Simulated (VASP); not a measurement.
OSZICAR of a VASP run on BeO (space group P6_3mc):

OSZICAR:
```
       N       E                     dE             d eps       ncg     rms          rms(c)
DAV:   1     0.451065823183E+02    0.45107E+02   -0.76689E+03  1552   0.104E+03
DAV:   2    -0.290969087794E+02   -0.74203E+02   -0.69546E+02  1992   0.246E+02
DAV:   3    -0.316426550366E+02   -0.25457E+01   -0.25353E+01  2016   0.488E+01
DAV:   4    -0.316612256814E+02   -0.18571E-01   -0.18562E-01  1852   0.471E+00
DAV:   5    -0.316614663902E+02   -0.24071E-03   -0.24069E-03  1996   0.463E-01    0.838E+00
DAV:   6    -0.297533877819E+02    0.19081E+01   -0.61215E+00  1792   0.220E+01    0.292E+00
DAV:   7    -0.297118365970E+02    0.41551E-01   -0.12876E-01  1860   0.350E+00    0.183E+00
DAV:   8    -0.296985821638E+02    0.13254E-01   -0.31319E-02  1672   0.236E+00    0.252E-01
DAV:   9    -0.296976729558E+02    0.90921E-03   -0.32807E-03  1992   0.572E-01    0.580E-02
DAV:  10    -0.296978339341E+02   -0.16098E-03   -0.23979E-04  1784   0.147E-01    0.250E-02
DAV:  11    -0.296978259781E+02    0.79559E-05   -0.32543E-05  1964   0.549E-02    0.404E-03
DAV:  12    -0.296978258545E+02    0.12359E-06   -0.18313E-06  1504   0.136E-02
   1 F= -.29697826E+02 E0= -.29697826E+02  d E =-.560242E-12
```

### Question
Which electronic solver shows in the log?

### Answer
It is blocked Davidson (ALGO = Normal, or the opening steps of other solvers). The INCAR had ALGO = Normal.

### Question
Can the final energy be trusted as converged?

### Answer
The calculation finished and met its thresholds. It stopped with EDIFF = 1E-6, NELM = 100 (PBEsol GGA, plane waves, VASP's PBE PAW potentials (set 64)).

The structure comes from a computed database's BeO entry; how it stands against other phases isn't given here. The cell was not relaxed at this level. The run is one of a series of settings (GGA = PS against the base run), some of them coarse on purpose.
